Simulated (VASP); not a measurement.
Input:

```
CELL_PARAMETERS angstrom
      0.00000     2.97000     2.97000
      2.97000     0.00000     2.97000
      2.97000     2.97000     0.00000
ATOMIC_POSITIONS crystal
  Pb 0.00000 0.00000 0.00000
  F  0.25000 0.25000 0.25000
  F  0.75000 0.75000 0.75000
```

The numbers are results of G0W0 on PBE orbitals, VASP's PBE PAW potentials (set 64) (plane waves; VASP), not measurements. Numerical set-up: PREC = Normal, 500 eV cut-off, 4×4×4 Γ-centred mesh, Gaussian smearing of 0.010 eV, potentials Pb_d_GW F_GW_new.

The mesh is coarse and the basis finite, so the quasiparticle values are not converged. Spin–orbit coupling is left out; it would split the Pb 6p conduction states, which are threefold degenerate at Γ here.

NBANDS = 192, ENCUTGW = 180 eV, NOMEGA = 64. The PBE levels (eV) that the step starts from are:

```
state                            KS energy  filling
-------------------------------  ---------  -------
k1 (0.00, 0.00, 0.00), band 12       -2.31        2
k1 (0.00, 0.00, 0.00), band 13       -1.82        2
k1 (0.00, 0.00, 0.00), band 14       -1.82        2
k1 (0.00, 0.00, 0.00), band 15       -1.82        2
k1 (0.00, 0.00, 0.00), band 16        6.89        0
k1 (0.00, 0.00, 0.00), band 17        6.89        0
k1 (0.00, 0.00, 0.00), band 18        6.89        0
k1 (0.00, 0.00, 0.00), band 19       10.75        0
k4 (0.25, 0.25, 0.00), band 12       -1.88        2
k4 (0.25, 0.25, 0.00), band 13       -1.57        2
k4 (0.25, 0.25, 0.00), band 14       -1.57        2
k4 (0.25, 0.25, 0.00), band 15       -0.84        2
k4 (0.25, 0.25, 0.00), band 16        5.19        0
k4 (0.25, 0.25, 0.00), band 17        7.49        0
k4 (0.25, 0.25, 0.00), band 18        7.49        0
k4 (0.25, 0.25, 0.00), band 19       11.34        0
k6 (-0.25, 0.25, 0.00), band 12      -2.51        2
k6 (-0.25, 0.25, 0.00), band 13      -1.89        2
k6 (-0.25, 0.25, 0.00), band 14      -1.49        2
k6 (-0.25, 0.25, 0.00), band 15      -0.12        2
k6 (-0.25, 0.25, 0.00), band 16       5.62        0
k6 (-0.25, 0.25, 0.00), band 17       6.86        0
k6 (-0.25, 0.25, 0.00), band 18       7.74        0
k6 (-0.25, 0.25, 0.00), band 19      11.72        0
```

### Question
Give the quasiparticle energies and renormalisation factors Z.

### Answer

```
state                            QP energy (eV)     Z
-------------------------------  --------------  ----
k1 (0.00, 0.00, 0.00), band 12            -4.22  0.75
k1 (0.00, 0.00, 0.00), band 13            -3.48  0.75
k1 (0.00, 0.00, 0.00), band 14            -3.48  0.75
k1 (0.00, 0.00, 0.00), band 15            -3.48  0.75
k1 (0.00, 0.00, 0.00), band 16             7.41  0.85
k1 (0.00, 0.00, 0.00), band 17             7.41  0.85
k1 (0.00, 0.00, 0.00), band 18             7.41  0.85
k1 (0.00, 0.00, 0.00), band 19            10.81  0.87
k4 (0.25, 0.25, 0.00), band 12            -3.63  0.75
k4 (0.25, 0.25, 0.00), band 13            -3.24  0.75
k4 (0.25, 0.25, 0.00), band 14            -3.24  0.75
k4 (0.25, 0.25, 0.00), band 15            -2.62  0.78
k4 (0.25, 0.25, 0.00), band 16             5.54  0.86
k4 (0.25, 0.25, 0.00), band 17             8.22  0.84
k4 (0.25, 0.25, 0.00), band 18             8.22  0.84
k4 (0.25, 0.25, 0.00), band 19            11.76  0.86
k6 (-0.25, 0.25, 0.00), band 12           -4.29  0.76
k6 (-0.25, 0.25, 0.00), band 13           -3.67  0.75
k6 (-0.25, 0.25, 0.00), band 14           -3.12  0.75
k6 (-0.25, 0.25, 0.00), band 15           -1.84  0.78
k6 (-0.25, 0.25, 0.00), band 16            6.19  0.84
k6 (-0.25, 0.25, 0.00), band 17            7.60  0.84
k6 (-0.25, 0.25, 0.00), band 18            8.47  0.84
k6 (-0.25, 0.25, 0.00), band 19           12.01  0.86
```
On the mesh the gap opens from 4.42 to 6.60 eV.

The compound is PbF2 in the fluorite structure, the β form. The cell was not relaxed at this level. The k-mesh is coarse (spacing up to 0.46 per Å, 2π included), so the numbers may not be converged in it.
